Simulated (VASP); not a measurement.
These are PBE GGA, VASP's PBE PAW potentials (set 64) (plane waves; VASP) values and carry that method's errors.

A VASP calculation is set up with these files.

**INCAR**
```
SYSTEM = HfS2
PREC = Accurate
ENCUT = 400
EDIFF = 1E-6
NELM = 100
ALGO = Normal
LREAL = .FALSE.
LASPH = .TRUE.
ISMEAR = 0
SIGMA = 0.05
GGA = PE
LMAXMIX = 6
LWAVE = .FALSE.
LCHARG = .FALSE.
ISIF = 2
```

**KPOINTS**
```
Regular mesh
0
G
 6 6 4
```

POSCAR:
```
HfS2
1
    1.8150000000    -3.1436720000     0.0000000000
    1.8150000000     3.1436720000     0.0000000000
    0.0000000000     0.0000000000     5.8500000000
Hf S
1 2
Direct
  0.0000000000   0.0000000000   0.0000000000
  0.3333330000   0.6666670000   0.2500000000
  0.6666670000   0.3333330000   0.7500000000
```

POTCAR, in this order: Hf_pv S (PBE.64 set). Program: vasp_std.

The run wrote:

OSZICAR:
```
       N       E                     dE             d eps       ncg     rms          rms(c)
DAV:   1     0.843651458505E+02    0.84365E+02   -0.97150E+03   720   0.106E+03
DAV:   2    -0.196578462065E+02   -0.10402E+03   -0.10274E+03   931   0.235E+02
DAV:   3    -0.246489192024E+02   -0.49911E+01   -0.49826E+01  1007   0.480E+01
DAV:   4    -0.247058189562E+02   -0.56900E-01   -0.56885E-01   960   0.608E+00
DAV:   5    -0.247071486238E+02   -0.13297E-02   -0.13295E-02  1022   0.820E-01    0.483E+01
DAV:   6    -0.229738440922E+02    0.17333E+01   -0.59710E+00   853   0.121E+01    0.367E+01
DAV:   7    -0.229193623460E+02    0.54482E-01   -0.16443E+00   972   0.813E+00    0.388E+00
DAV:   8    -0.228750792969E+02    0.44283E-01   -0.21845E-01   860   0.302E+00    0.173E+00
DAV:   9    -0.228714611022E+02    0.36182E-02   -0.31542E-02  1001   0.111E+00    0.738E-01
DAV:  10    -0.228715336190E+02   -0.72517E-04   -0.28837E-03   958   0.322E-01    0.283E-01
DAV:  11    -0.228716364512E+02   -0.10283E-03   -0.56108E-04  1006   0.146E-01    0.406E-01
DAV:  12    -0.228715870526E+02    0.49399E-04   -0.19755E-04   944   0.760E-02    0.606E-02
DAV:  13    -0.228715888650E+02   -0.18124E-05   -0.87037E-06   958   0.223E-02    0.109E-02
DAV:  14    -0.228715890203E+02   -0.15524E-06   -0.11635E-06   717   0.726E-03
   1 F= -.22871589E+02 E0= -.22871589E+02  d E =-.100522E-18
```

### OUTCAR
```
------------------------ aborting loop because EDIFF is reached ----------------------------------------
  FORCE on cell =-STRESS in cart. coord.  units (eV):
  Direction    XX          YY          ZZ          XY          YZ          ZX
  --------------------------------------------------------------------------------------
  Total        0.0990231      0.0990230      0.1604687      0.0000000     -0.0000000     -0.0000000
  in kB        2.3765511      2.3765508      3.8512450      0.0000000     -0.0000000     -0.0000000
  external PRESSURE =       2.8681156 kB  Pullay stress =       0.0000000 kB
  volume of cell :       66.76
      direct lattice vectors                 reciprocal lattice vectors
     1.815000000 -3.143672000  0.000000000     0.275482094 -0.159049672  0.000000000
     1.815000000  3.143672000  0.000000000     0.275482094  0.159049672  0.000000000
     0.000000000  0.000000000  5.850000000     0.000000000  0.000000000  0.170940171
  FREE ENERGIE OF THE ION-ELECTRON SYSTEM (eV)
  ---------------------------------------------------
  free  energy   TOTEN  =       -22.8715890203 eV

  energy  without entropy=      -22.8715890203  energy(sigma->0) =      -22.87158902
```
(Selected blocks of OUTCAR.)

The compound is HfS2 in the 1T layered structure. The cell was not relaxed at this level.
